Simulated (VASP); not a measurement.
The cell holds one Li (bcc) (100) slab, with vacuum along c, ions free to move until forces fall under 0.03 eV/Å, no reconstruction beyond this cell, dipole correction on.

Data:

```
Li
1.0
    3.46701     0.00000     0.00000
    0.00000     3.46701     0.00000
    0.00000     0.00000    25.30225
Li
6
Direct
  0.50000   0.00000   0.32621
  0.00000   0.50000   0.39771
  0.50000   0.00000   0.46557
  0.00000   0.50000   0.53443
  0.50000   0.00000   0.60229
  0.00000   0.50000   0.67379
```

Method: r2SCAN meta-GGA, VASP's PBE PAW potentials (set 64) (plane waves; VASP 6.6.1). Settings: 450 eV cut-off, 8×8×1 Γ-centred mesh, first-order Methfessel-Paxton smearing of 0.10 eV, potentials Li_sv.

```json
{
 "surface_energy": "0.46 J/m²",
 "work_function": "3.09 eV",
 "band gap (on the k-mesh)": "none (metal, semimetal or under 0.01 eV)"
}
```

The cell is a thin slab with vacuum, built from Li (bcc): (100) face.
